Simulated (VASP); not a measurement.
Level of theory: PBE GGA, VASP's PBE PAW potentials (set 64) (plane waves; VASP).

A VASP calculation is set up with these files.

### INCAR
```
ALGO  =  Fast
EDIFF  =  1E-5
EDIFFG  =  -0.03
ENCUT  =  400
GGA  =  PE
IBRION  =  2
ISIF  =  2
ISMEAR  =  0
ISPIN  =  2
ISYM  =  0
LASPH  =  T
LCHARG  =  F
LORBIT  =  10
LREAL  =  Auto
LWAVE  =  T
MAGMOM  =  217*0.0046
NELM  =  100
NELMIN  =  4
NSW  =  50
NUPDOWN  =  1
PREC  =  Normal
SIGMA  =  0.05
SYSTEM  =  C216H
```

KPOINTS:
```
Automatic
0
G
1 1 1
```

File POSCAR:
```
C216H
1
   10.7198327384    -0.0000000000    -0.0000000000
   -0.0000000000    10.7198327384     0.0000000000
    0.0000000000     0.0000000000    10.7198327384
C H
216 1
Direct
  0.6666670000   0.0000000000   0.0000000000
  0.7500000000   0.0833330000   0.0833330000
  0.8333330000   0.1666670000   0.0000000000
  0.9166670000   0.2500000000   0.0833330000
  0.8333330000   0.0000000000   0.1666670000
  0.9166670000   0.0833330000   0.2500000000
  0.3333330000   0.0000000000   0.0000000000
  0.4166670000   0.0833330000   0.0833330000
  0.5000000000   0.1666670000   0.0000000000
  0.5833330000   0.2500000000   0.0833330000
  0.6666670000   0.3333330000   0.0000000000
  0.7500000000   0.4166670000   0.0833330000
  0.8333330000   0.5000000000   0.0000000000
  0.9166670000   0.5833330000   0.0833330000
  0.5000000000   0.0000000000   0.1666670000
  0.5833330000   0.0833330000   0.2500000000
  0.6666670000   0.1666670000   0.1666670000
  0.7472090000   0.2501310000   0.2461430000
  0.8333330000   0.3333330000   0.1666670000
  0.9166670000   0.4166670000   0.2500000000
  0.6666670000   0.0000000000   0.3333330000
  0.7500000000   0.0833330000   0.4166670000
  0.8333330000   0.1666670000   0.3333330000
  0.9166670000   0.2500000000   0.4166670000
  0.8333330000   0.0000000000   0.5000000000
  0.9166670000   0.0833330000   0.5833330000
  0.0000000000   0.0000000000   0.0000000000
  0.0833330000   0.0833330000   0.0833330000
  0.1666670000   0.1666670000   0.0000000000
  0.2500000000   0.2500000000   0.0833330000
  0.3333330000   0.3333330000   0.0000000000
  0.4166670000   0.4166670000   0.0833330000
  0.5000000000   0.5000000000   0.0000000000
  0.5833330000   0.5833330000   0.0833330000
  0.6666670000   0.6666670000   0.0000000000
  0.7500000000   0.7500000000   0.0833330000
  0.8333330000   0.8333330000   0.0000000000
  0.9166670000   0.9166670000   0.0833330000
  0.1666670000   0.0000000000   0.1666670000
  0.2500000000   0.0833330000   0.2500000000
  0.3333330000   0.1666670000   0.1666670000
  0.4164700000   0.2478950000   0.2514230000
  0.5042650000   0.3327310000   0.1626500000
  0.5792000000   0.4127690000   0.2542960000
  0.6670480000   0.5031540000   0.1635830000
  0.7477600000   0.5851270000   0.2536970000
  0.8333330000   0.6666670000   0.1666670000
  0.9166670000   0.7500000000   0.2500000000
  0.3333330000   0.0000000000   0.3333330000
  0.4166670000   0.0833330000   0.4166670000
  0.4982600000   0.1659150000   0.3368580000
  0.5800980000   0.2535520000   0.4194600000
  0.6710740000   0.3320970000   0.3305760000
  0.7475760000   0.4197310000   0.4210140000
  0.8351910000   0.4998360000   0.3313430000
  0.9166670000   0.5833330000   0.4166670000
  0.5000000000   0.0000000000   0.5000000000
  0.5833330000   0.0833330000   0.5833330000
  0.6670350000   0.1628870000   0.5031480000
  0.7503250000   0.2525700000   0.5808180000
  0.8376810000   0.3356790000   0.4985340000
  0.9166670000   0.4166670000   0.5833330000
  0.6666670000   0.0000000000   0.6666670000
  0.7500000000   0.0833330000   0.7500000000
  0.8333330000   0.1666670000   0.6666670000
  0.9166670000   0.2500000000   0.7500000000
  0.8333330000   0.0000000000   0.8333330000
  0.9166670000   0.0833330000   0.9166670000
  0.0000000000   0.3333330000   0.0000000000
  0.0833330000   0.4166670000   0.0833330000
  0.1666670000   0.5000000000   0.0000000000
  0.2500000000   0.5833330000   0.0833330000
  0.3333330000   0.6666670000   0.0000000000
  0.4166670000   0.7500000000   0.0833330000
  0.5000000000   0.8333330000   0.0000000000
  0.5833330000   0.9166670000   0.0833330000
  0.0000000000   0.1666670000   0.1666670000
  0.0833330000   0.2500000000   0.2500000000
  0.1666670000   0.3333330000   0.1666670000
  0.2500000000   0.4166670000   0.2500000000
  0.3333330000   0.5000000000   0.1666670000
  0.4158940000   0.5787010000   0.2476310000
  0.5000000000   0.6666670000   0.1666670000
  0.5833330000   0.7500000000   0.2500000000
  0.6666670000   0.8333330000   0.1666670000
  0.7500000000   0.9166670000   0.2500000000
  0.0000000000   0.0000000000   0.3333330000
  0.0833330000   0.0833330000   0.4166670000
  0.1666670000   0.1666670000   0.3333330000
  0.2500000000   0.2500000000   0.4166670000
  0.3310150000   0.3371090000   0.3318900000
  0.4125260000   0.4186750000   0.4158670000
  0.5021990000   0.4997860000   0.3333390000
  0.5825630000   0.5813750000   0.4204110000
  0.6682440000   0.6693660000   0.3370310000
  0.7500000000   0.7500000000   0.4166670000
  0.8333330000   0.8333330000   0.3333330000
  0.9166670000   0.9166670000   0.4166670000
  0.1666670000   0.0000000000   0.5000000000
  0.2500000000   0.0833330000   0.5833330000
  0.3333330000   0.1666670000   0.5000000000
  0.4173860000   0.2514080000   0.5837370000
  0.5005360000   0.3367770000   0.4995520000
  0.5836600000   0.4184510000   0.5794970000
  0.6660310000   0.4962820000   0.4966150000
  0.7453470000   0.5806210000   0.5806850000
  0.8333330000   0.6666670000   0.5000000000
  0.9166670000   0.7500000000   0.5833330000
  0.3333330000   0.0000000000   0.6666670000
  0.4166670000   0.0833330000   0.7500000000
  0.5000000000   0.1666670000   0.6666670000
  0.5833330000   0.2500000000   0.7500000000
  0.6623620000   0.3356380000   0.6673530000
  0.7500000000   0.4166670000   0.7500000000
  0.8333330000   0.5000000000   0.6666670000
  0.9166670000   0.5833330000   0.7500000000
  0.5000000000   0.0000000000   0.8333330000
  0.5833330000   0.0833330000   0.9166670000
  0.6666670000   0.1666670000   0.8333330000
  0.7500000000   0.2500000000   0.9166670000
  0.8333330000   0.3333330000   0.8333330000
  0.9166670000   0.4166670000   0.9166670000
  0.0000000000   0.6666670000   0.0000000000
  0.0833330000   0.7500000000   0.0833330000
  0.1666670000   0.8333330000   0.0000000000
  0.2500000000   0.9166670000   0.0833330000
  0.0000000000   0.5000000000   0.1666670000
  0.0833330000   0.5833330000   0.2500000000
  0.1666670000   0.6666670000   0.1666670000
  0.2500000000   0.7500000000   0.2500000000
  0.3333330000   0.8333330000   0.1666670000
  0.4166670000   0.9166670000   0.2500000000
  0.0000000000   0.3333330000   0.3333330000
  0.0833330000   0.4166670000   0.4166670000
  0.1666670000   0.5000000000   0.3333330000
  0.2500000000   0.5833330000   0.4166670000
  0.3333330000   0.6666670000   0.3333330000
  0.4166670000   0.7500000000   0.4166670000
  0.5000000000   0.8333330000   0.3333330000
  0.5833330000   0.9166670000   0.4166670000
  0.0000000000   0.1666670000   0.5000000000
  0.0833330000   0.2500000000   0.5833330000
  0.1666670000   0.3333330000   0.5000000000
  0.2500000000   0.4166670000   0.5833330000
  0.3366360000   0.5043260000   0.4986880000
  0.4177900000   0.5828440000   0.5833860000
  0.4989860000   0.6711280000   0.5011550000
  0.5833330000   0.7500000000   0.5833330000
  0.6666670000   0.8333330000   0.5000000000
  0.7500000000   0.9166670000   0.5833330000
  0.0000000000   0.0000000000   0.6666670000
  0.0833330000   0.0833330000   0.7500000000
  0.1666670000   0.1666670000   0.6666670000
  0.2500000000   0.2500000000   0.7500000000
  0.3333330000   0.3333330000   0.6666670000
  0.4166670000   0.4166670000   0.7500000000
  0.4999070000   0.5034200000   0.6655430000
  0.5833330000   0.5833330000   0.7500000000
  0.6666670000   0.6666670000   0.6666670000
  0.7500000000   0.7500000000   0.7500000000
  0.8333330000   0.8333330000   0.6666670000
  0.9166670000   0.9166670000   0.7500000000
  0.1666670000   0.0000000000   0.8333330000
  0.2500000000   0.0833330000   0.9166670000
  0.3333330000   0.1666670000   0.8333330000
  0.4166670000   0.2500000000   0.9166670000
  0.5000000000   0.3333330000   0.8333330000
  0.5833330000   0.4166670000   0.9166670000
  0.6666670000   0.5000000000   0.8333330000
  0.7500000000   0.5833330000   0.9166670000
  0.8333330000   0.6666670000   0.8333330000
  0.9166670000   0.7500000000   0.9166670000
  0.0000000000   0.8333330000   0.1666670000
  0.0833330000   0.9166670000   0.2500000000
  0.0000000000   0.6666670000   0.3333330000
  0.0833330000   0.7500000000   0.4166670000
  0.1666670000   0.8333330000   0.3333330000
  0.2500000000   0.9166670000   0.4166670000
  0.0000000000   0.5000000000   0.5000000000
  0.0833330000   0.5833330000   0.5833330000
  0.1666670000   0.6666670000   0.5000000000
  0.2500000000   0.7500000000   0.5833330000
  0.3333330000   0.8333330000   0.5000000000
  0.4166670000   0.9166670000   0.5833330000
  0.0000000000   0.3333330000   0.6666670000
  0.0833330000   0.4166670000   0.7500000000
  0.1666670000   0.5000000000   0.6666670000
  0.2500000000   0.5833330000   0.7500000000
  0.3333330000   0.6666670000   0.6666670000
  0.4166670000   0.7500000000   0.7500000000
  0.5000000000   0.8333330000   0.6666670000
  0.5833330000   0.9166670000   0.7500000000
  0.0000000000   0.1666670000   0.8333330000
  0.0833330000   0.2500000000   0.9166670000
  0.1666670000   0.3333330000   0.8333330000
  0.2500000000   0.4166670000   0.9166670000
  0.3333330000   0.5000000000   0.8333330000
  0.4166670000   0.5833330000   0.9166670000
  0.5000000000   0.6666670000   0.8333330000
  0.5833330000   0.7500000000   0.9166670000
  0.6666670000   0.8333330000   0.8333330000
  0.7500000000   0.9166670000   0.9166670000
  0.0000000000   0.8333330000   0.5000000000
  0.0833330000   0.9166670000   0.5833330000
  0.0000000000   0.6666670000   0.6666670000
  0.0833330000   0.7500000000   0.7500000000
  0.1666670000   0.8333330000   0.6666670000
  0.2500000000   0.9166670000   0.7500000000
  0.0000000000   0.5000000000   0.8333330000
  0.0833330000   0.5833330000   0.9166670000
  0.1666670000   0.6666670000   0.8333330000
  0.2500000000   0.7500000000   0.9166670000
  0.3333330000   0.8333330000   0.8333330000
  0.4166670000   0.9166670000   0.9166670000
  0.0000000000   0.8333330000   0.8333330000
  0.0833330000   0.9166670000   0.9166670000
  0.5866590000   0.4162270000   0.4135070000
```

POTCAR, in this order: C H (PBE.64 set). Program: vasp_gam.

Problem. What will the output report for the number of irreducible k-points (NKPTS), largest plane-wave count, FFT grid (NGX, NGY, NGZ)?

Solution. 
| Quantity | Value |
|---|---|
| number of irreducible k-points (NKPTS) | 1 |
| largest plane-wave count | 11168 |
| FFT grid (NGX, NGY, NGZ) | 54 × 54 × 54 |

The cell is a supercell with a defect, built from C (diamond): H_i.
